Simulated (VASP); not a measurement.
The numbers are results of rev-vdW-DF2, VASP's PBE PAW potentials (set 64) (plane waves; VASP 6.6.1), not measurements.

A VASP calculation is set up with these files.

**INCAR**
```
SYSTEM = MoSe2
PREC = Accurate
ENCUT = 520
EDIFF = 1E-7
NELM = 100
ALGO = Normal
LREAL = .FALSE.
LASPH = .TRUE.
ISMEAR = 0
SIGMA = 0.05
GGA = MK
PARAM1 = 0.1234568
PARAM2 = 0.7114
ZAB_VDW = -1.8867
LUSE_VDW = .TRUE.
AGGAC = 0.0
LMAXMIX = 4
LWAVE = .FALSE.
LCHARG = .FALSE.
ISIF = 4
IBRION = 2
NSW = 30
EDIFFG = -0.01
```

**KPOINTS**
```
Automatic mesh
0
G
 8 8 2
```

POSCAR:
```
MoSe2
1
    1.6175134423    -2.8016158815     0.0000000000
    1.6175134423     2.8016158815     0.0000000000
    0.0000000000     0.0000000000    12.7379003078
Mo Se
2 4
Direct
  0.3333330000   0.6666670000   0.2500000000
  0.6666670000   0.3333330000   0.7500000000
  0.3333330000   0.6666670000   0.8790436878
  0.6666670000   0.3333330000   0.3790436878
  0.6666670000   0.3333330000   0.1209563122
  0.3333330000   0.6666670000   0.6209563122
```

POTCAR, in this order: Mo_sv Se (PBE.64 set). Program: vasp_std.

Output

### OSZICAR
```
       N       E                     dE             d eps       ncg     rms          rms(c)
DAV:   1     0.461156199903E+03    0.46116E+03   -0.29311E+04  1400   0.158E+03
DAV:   2    -0.293896226639E+01   -0.46410E+03   -0.45374E+03  1474   0.391E+02
DAV:   3    -0.303260280360E+02   -0.27387E+02   -0.27046E+02  1559   0.793E+01
DAV:   4    -0.309568550637E+02   -0.63083E+00   -0.62848E+00  1549   0.114E+01
DAV:   5    -0.309706302586E+02   -0.13775E-01   -0.13772E-01  1570   0.152E+00    0.281E+01
DAV:   6    -0.297316507266E+02    0.12390E+01   -0.13604E+01  1364   0.193E+01    0.805E+00
DAV:   7    -0.294823587771E+02    0.24929E+00   -0.86769E+00  1398   0.136E+01    0.741E+00
DAV:   8    -0.291396262752E+02    0.34273E+00   -0.14665E+00  1547   0.628E+00    0.181E+00
DAV:   9    -0.291461087503E+02   -0.64825E-02   -0.14965E-01  1610   0.174E+00    0.944E-01
DAV:  10    -0.291417097941E+02    0.43990E-02   -0.29057E-02  1547   0.972E-01    0.106E-01
DAV:  11    -0.291418660159E+02   -0.15622E-03   -0.98274E-04  1482   0.166E-01    0.442E-02
DAV:  12    -0.291418499329E+02    0.16083E-04   -0.15828E-04  1602   0.713E-02    0.126E-02
DAV:  13    -0.291418539847E+02   -0.40519E-05   -0.25511E-05  1457   0.272E-02    0.110E-02
DAV:  14    -0.291418538325E+02    0.15227E-06   -0.36369E-06  1568   0.107E-02    0.109E-03
DAV:  15    -0.291418538225E+02    0.99571E-08   -0.11566E-07  1020   0.183E-03
   1 F= -.29141854E+02 E0= -.29141854E+02  d E =-.291419E+02
       N       E                     dE             d eps       ncg     rms          rms(c)
DAV:   1    -0.292221390699E+02   -0.80285E-01   -0.78274E+00  1261   0.137E+01    0.236E+00
DAV:   2    -0.292342538561E+02   -0.12115E-01   -0.46537E-01  1437   0.278E+00    0.108E+00
DAV:   3    -0.292312444077E+02    0.30094E-02   -0.99365E-02  1445   0.155E+00    0.952E-01
DAV:   4    -0.292252709895E+02    0.59734E-02   -0.23031E-02  1562   0.717E-01    0.393E-01
DAV:   5    -0.292252237486E+02    0.47241E-04   -0.26078E-03  1643   0.241E-01    0.684E-02
DAV:   6    -0.292251468841E+02    0.76865E-04   -0.31316E-04  1461   0.953E-02    0.361E-02
DAV:   7    -0.292251419550E+02    0.49291E-05   -0.51377E-05  1541   0.320E-02    0.111E-02
DAV:   8    -0.292251414601E+02    0.49493E-06   -0.36259E-06  1568   0.106E-02    0.535E-03
DAV:   9    -0.292251414682E+02   -0.81727E-08   -0.31893E-07  1207   0.259E-03
   2 F= -.29225141E+02 E0= -.29225141E+02  d E =-.832876E-01
       N       E                     dE             d eps       ncg     rms          rms(c)
DAV:   1    -0.292259073295E+02   -0.76587E-03   -0.65101E-02  1261   0.124E+00    0.216E-01
DAV:   2    -0.292260142490E+02   -0.10692E-03   -0.35469E-03  1437   0.246E-01    0.900E-02
DAV:   3    -0.292259880790E+02    0.26170E-04   -0.56944E-04  1468   0.121E-01    0.773E-02
DAV:   4    -0.292259543964E+02    0.33683E-04   -0.14166E-04  1574   0.564E-02    0.353E-02
DAV:   5    -0.292259555084E+02   -0.11120E-05   -0.13748E-05  1507   0.189E-02    0.629E-03
DAV:   6    -0.292259546653E+02    0.84311E-06   -0.23946E-06  1484   0.861E-03    0.234E-03
DAV:   7    -0.292259547706E+02   -0.10528E-06   -0.22307E-07  1118   0.203E-03    0.743E-04
DAV:   8    -0.292259547868E+02   -0.16248E-07   -0.16898E-08   816   0.830E-04
   3 F= -.29225955E+02 E0= -.29225955E+02  d E =-.841010E-01
       N       E                     dE             d eps       ncg     rms          rms(c)
DAV:   1    -0.293436132051E+02   -0.11766E+00   -0.52264E+00  1256   0.145E+01    0.189E+00
DAV:   2    -0.292769580910E+02    0.66655E-01   -0.44674E-01  1499   0.344E+00    0.109E+00
DAV:   3    -0.292600265932E+02    0.16931E-01   -0.82128E-02  1440   0.150E+00    0.432E-01
DAV:   4    -0.292544347387E+02    0.55919E-02   -0.24733E-02  1498   0.779E-01    0.202E-01
DAV:   5    -0.292541743749E+02    0.26036E-03   -0.20321E-03  1468   0.212E-01    0.493E-02
DAV:   6    -0.292541640760E+02    0.10299E-04   -0.20834E-04  1528   0.667E-02    0.260E-02
DAV:   7    -0.292541652041E+02   -0.11282E-05   -0.13177E-05  1455   0.209E-02    0.980E-03
DAV:   8    -0.292541649609E+02    0.24318E-06   -0.34291E-06  1489   0.900E-03    0.192E-03
DAV:   9    -0.292541649755E+02   -0.14524E-07   -0.29430E-07  1096   0.314E-03
   4 F= -.29254165E+02 E0= -.29254165E+02  d E =-.282102E-01
       N       E                     dE             d eps       ncg     rms          rms(c)
DAV:   1    -0.293256779680E+02   -0.71513E-01   -0.37619E+00  1256   0.124E+01    0.161E+00
DAV:   2    -0.292781960676E+02    0.47482E-01   -0.31787E-01  1471   0.291E+00    0.918E-01
DAV:   3    -0.292661516597E+02    0.12044E-01   -0.57918E-02  1463   0.126E+00    0.366E-01
DAV:   4    -0.292621883819E+02    0.39633E-02   -0.17467E-02  1491   0.656E-01    0.171E-01
DAV:   5    -0.292619984012E+02    0.18998E-03   -0.14720E-03  1476   0.180E-01    0.406E-02
DAV:   6    -0.292619916903E+02    0.67109E-05   -0.14750E-04  1528   0.564E-02    0.217E-02
DAV:   7    -0.292619923032E+02   -0.61292E-06   -0.99409E-06  1449   0.181E-02    0.799E-03
DAV:   8    -0.292619921420E+02    0.16120E-06   -0.22941E-06  1504   0.749E-03    0.162E-03
DAV:   9    -0.292619921490E+02   -0.69285E-08   -0.19618E-07   980   0.262E-03
   5 F= -.29261992E+02 E0= -.29261992E+02  d E =-.360374E-01
       N       E                     dE             d eps       ncg     rms          rms(c)
DAV:   1    -0.292620900817E+02   -0.97940E-04   -0.71925E-03  1240   0.541E-01    0.714E-02
DAV:   2    -0.292619990522E+02    0.91030E-04   -0.60927E-04  1464   0.128E-01    0.402E-02
DAV:   3    -0.292619759518E+02    0.23100E-04   -0.10788E-04  1446   0.549E-02    0.159E-02
DAV:   4    -0.292619683171E+02    0.76347E-05   -0.32397E-05  1491   0.284E-02    0.777E-03
DAV:   5    -0.292619677558E+02    0.56133E-06   -0.27872E-06  1358   0.789E-03    0.165E-03
DAV:   6    -0.292619677143E+02    0.41531E-07   -0.28612E-07  1075   0.276E-03
   6 F= -.29261968E+02 E0= -.29261968E+02  d E =-.360129E-01
       N       E                     dE             d eps       ncg     rms          rms(c)
DAV:   1    -0.292619712530E+02   -0.34972E-05   -0.72622E-03  1247   0.389E-01    0.686E-02
DAV:   2    -0.292619891598E+02   -0.17907E-04   -0.37512E-04  1444   0.772E-02    0.284E-02
DAV:   3    -0.292619862204E+02    0.29393E-05   -0.42742E-05  1511   0.331E-02    0.230E-02
DAV:   4    -0.292619833495E+02    0.28709E-05   -0.12321E-05  1559   0.166E-02    0.102E-02
DAV:   5    -0.292619829936E+02    0.35589E-06   -0.99586E-07  1248   0.522E-03    0.161E-03
DAV:   6    -0.292619830002E+02   -0.65893E-08   -0.15530E-07   872   0.217E-03
   7 F= -.29261983E+02 E0= -.29261983E+02  d E =-.152860E-04
       N       E                     dE             d eps       ncg     rms          rms(c)
DAV:   1    -0.292619939124E+02   -0.10919E-04   -0.12594E-03  1254   0.162E-01    0.286E-02
DAV:   2    -0.292619975674E+02   -0.36550E-05   -0.64759E-05  1444   0.321E-02    0.119E-02
DAV:   3    -0.292619976257E+02   -0.58233E-07   -0.72133E-06  1518   0.136E-02    0.953E-03
DAV:   4    -0.292619973151E+02    0.31060E-06   -0.21163E-06  1545   0.688E-03    0.419E-03
DAV:   5    -0.292619974828E+02   -0.16775E-06   -0.15656E-07   847   0.216E-03    0.638E-04
DAV:   6    -0.292619974489E+02    0.33907E-07   -0.30547E-08   718   0.988E-04
   8 F= -.29261997E+02 E0= -.29261997E+02  d E =-.297347E-04
```

File OUTCAR:
```
------------------------ aborting loop because EDIFF is reached ----------------------------------------
  FORCE on cell =-STRESS in cart. coord.  units (eV):
  Direction    XX          YY          ZZ          XY          YZ          ZX
  --------------------------------------------------------------------------------------
  Total        2.5636639      2.5636649      2.6032448      0.0000000     -0.0000000     -0.0000000
  in kB       35.5784759     35.5784898     36.1277795      0.0000000     -0.0000000     -0.0000000
  external PRESSURE =      35.7615817 kB  Pullay stress =       0.0000000 kB
  volume of cell :      115.45
      direct lattice vectors                 reciprocal lattice vectors
     1.632689030 -2.827900906 -0.000000000     0.306243253 -0.176809590  0.000000000
     1.632689030  2.827900906  0.000000000     0.306243253  0.176809590  0.000000000
     0.000000000  0.000000000 12.502206644    -0.000000000 -0.000000000  0.079985880
  FREE ENERGIE OF THE ION-ELECTRON SYSTEM (eV)
  ---------------------------------------------------
  free  energy   TOTEN  =       -29.2619974489 eV

  energy  without entropy=      -29.2619974489  energy(sigma->0) =      -29.26199745

 reached required accuracy - stopping structural energy minimisation
```
(Selected blocks of OUTCAR.)

CONTCAR:
```
MoSe2
   1.00000000000000
     1.6326890303959911   -2.8279009058610844   -0.0000000000000000
     1.6326890303959911    2.8279009058610844    0.0000000000000000
     0.0000000000000000    0.0000000000000000   12.5022066435949775
  Mo              Se
     2     4
Direct
     0.3333330000000032    0.6666669999999968    0.2500000000000000
     0.6666669999999968    0.3333330000000032    0.7500000000000000
     0.3333330000000032    0.6666669999999968    0.8844451099654108
     0.6666669999999968    0.3333330000000032    0.3844451099654108
     0.6666669999999968    0.3333330000000032    0.1155548900345892
     0.3333330000000032    0.6666669999999968    0.6155548900345892
```

### OUTCAR
```
 val. band max:        6.9955065938   @ k =   0.0000   0.0000   0.0000

 cond. band min:       7.7044066641   @ k =   0.2500   0.1250   0.0000


 Fermi energy:         7.2399406571

 k-point     1 :       0.0000    0.0000    0.0000
  band No.  band energies     occupation
      1     -54.2202      2.00000
      2     -54.2202      2.00000
      3     -28.4201      2.00000
      4     -28.4200      2.00000
      5     -28.2064      2.00000
      6     -28.2064      2.00000
      7     -28.2064      2.00000
      8     -28.2064      2.00000
      9      -8.1023      2.00000
     10      -7.6214      2.00000
     11      -7.2316      2.00000
     12      -6.5356      2.00000
     13       0.2072      2.00000
     14       1.7425      2.00000
     15       3.1998      2.00000
     16       4.4346      2.00000
     17       4.4346      2.00000
     18       4.4619      2.00000
     19       4.4619      2.00000
     20       5.4148      2.00000
     21       5.4148      2.00000
     22       5.4967      2.00000
     23       5.4967      2.00000
     24       5.6768      2.00000
     25       6.4563      2.00000
     26       6.9955      2.00000
     27       9.3967      0.00000
     28       9.3968      0.00000
     29       9.4952      0.00000
     30       9.5110      0.00000
     31       9.5114      0.00000

 k-point     2 :       0.1250    0.0000    0.0000
  band No.  band energies     occupation
      1     -54.2163      2.00000
      2     -54.2163      2.00000
      3     -28.4112      2.00000
      4     -28.4111      2.00000
      5     -28.2489      2.00000
      6     -28.2489      2.00000
      7     -28.2162      2.00000
      8     -28.2162      2.00000
      9      -7.8786      2.00000
     10      -7.4059      2.00000
     11      -7.0892      2.00000
     12      -6.4302      2.00000
     13       0.4774      2.00000
     14       2.0052      2.00000
     15       2.9852      2.00000
     16       3.8699      2.00000
     17       3.9456      2.00000
...
```

The compound is MoSe2 in the 2H layered structure. This cell is one point of a volume scan, at 0.94 of the reference volume. Symmetry was kept, so distortions that lower it aren't found.
